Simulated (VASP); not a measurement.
A convergence study with VASP on BaSnO₃ (space group Pm-3m): one setting is varied, all else stays as given below, so the limit is that of these other settings. Each run relaxes cell and ions from the cell shown. The basis is that of the starting cell, so low cut-offs carry a Pulay error.

```xyz
5
Lattice="4.1076 0.0000 0.0000 0.0000 4.1076 0.0000 0.0000 0.0000 4.1076" Properties=species:S:1:pos:R:3 pbc="T T T"
Ba     0.0000     0.0000     0.0000
Sn     2.0538     2.0538     2.0538
O      2.0538     0.0000     2.0538
O      0.0000     2.0538     2.0538
O      2.0538     2.0538     0.0000
```

Calculation: PBEsol GGA, VASP's PBE PAW potentials (set 64) (plane waves; VASP). The tightest run used: 800 eV cut-off, 6×6×6 Γ-centred mesh, Fermi-Dirac smearing of 0.020 eV, potentials Ba_sv Sn_d O.

Unless said otherwise, spin-orbit coupling is left out, though it shifts the bands of the heavy elements here. Gaps are read on the run's mesh, which can miss a band edge.

Q: The settings run are ENCUT = 240; ENCUT = 280; ENCUT = 340; ENCUT = 400; ENCUT = 480; ENCUT = 600; ENCUT = 800. From which on does the relaxed volume stay within 0.1 Å³/atom of the tightest run?

A: From ENCUT = 480 on: it is off by 0.033 there and by no more than 0.1 in any finer run, while ENCUT = 400 is off by 0.368.
```json
[
 {"setting": "ENCUT = 240", "relaxed volume (Å³/atom)": "11.284", "E (eV/atom)": "-7.6150", "gap on the mesh (eV)": "3.913", "plane waves": "624", "difference judged (Å³/atom)": "2.855"},
 {"setting": "ENCUT = 280", "relaxed volume (Å³/atom)": "12.106", "E (eV/atom)": "-6.9815", "gap on the mesh (eV)": "2.750", "plane waves": "756", "difference judged (Å³/atom)": "2.033"},
 {"setting": "ENCUT = 340", "relaxed volume (Å³/atom)": "13.136", "E (eV/atom)": "-6.7318", "gap on the mesh (eV)": "1.624", "plane waves": "1021", "difference judged (Å³/atom)": "1.004"},
 {"setting": "ENCUT = 400", "relaxed volume (Å³/atom)": "13.772", "E (eV/atom)": "-6.6771", "gap on the mesh (eV)": "1.030", "plane waves": "1328", "difference judged (Å³/atom)": "0.368"},
 {"setting": "ENCUT = 480", "relaxed volume (Å³/atom)": "14.106", "E (eV/atom)": "-6.6695", "gap on the mesh (eV)": "0.725", "plane waves": "1675", "difference judged (Å³/atom)": "0.033"},
 {"setting": "ENCUT = 600", "relaxed volume (Å³/atom)": "14.130", "E (eV/atom)": "-6.6709", "gap on the mesh (eV)": "0.704", "plane waves": "2360", "difference judged (Å³/atom)": "0.010"},
 {"setting": "ENCUT = 800", "relaxed volume (Å³/atom)": "14.139", "E (eV/atom)": "-6.6731", "gap on the mesh (eV)": "0.699", "plane waves": "3596", "difference judged (Å³/atom)": "0.000"}
]
```

Left out are rungs that failed or repeat a setting and relaxations that didn't move; long series are thinned to 24 rows.

The structure is a typed BaSnO3 crystal (space group no. 221).
